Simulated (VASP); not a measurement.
Here is the system:

```
CELL_PARAMETERS angstrom
      4.56501     0.00000     0.00000
      0.00000     6.45590     0.00000
      0.00000     0.00000    24.28472
ATOMIC_POSITIONS crystal
  Ba 0.00000 0.00000 0.35902
  Ba 0.50000 0.50000 0.45300
  Ba 0.00000 0.00000 0.54700
  Ba 0.50000 0.50000 0.64098
  S  0.50000 0.00000 0.45300
  S  0.00000 0.50000 0.35902
  S  0.50000 0.00000 0.64098
  S  0.00000 0.50000 0.54700
```

Calculation: PBE GGA, VASP's PBE PAW potentials (set 64) (plane waves; VASP). Run with PREC = Normal, EDIFF = 1E-5, 400 eV cut-off, 5×3×1 Γ-centred mesh, Gaussian smearing of 0.050 eV, potentials Ba_sv S.

Task: The ions are relaxed. Give the cell that the relaxation ends in.

Result: 
```
CELL_PARAMETERS angstrom
      4.56501     0.00000     0.00000
      0.00000     6.45590     0.00000
      0.00000     0.00000    24.28472
ATOMIC_POSITIONS crystal
  Ba 0.00000 0.00000 0.36478
  Ba 0.50000 0.50000 0.44844
  Ba 0.00000 0.00000 0.55156
  Ba 0.50000 0.50000 0.63522
  S  0.50000 0.00000 0.44719
  S  0.00000 0.50000 0.36499
  S  0.50000 0.00000 0.63501
  S  0.00000 0.50000 0.55281
```

Task: How much energy does the relaxation gain?

Result: The energy (σ→0) changes by -39.6 meV/atom, in 11 ionic steps.

The cell is a thin slab with vacuum, built from BaS (rock salt): (110) face.
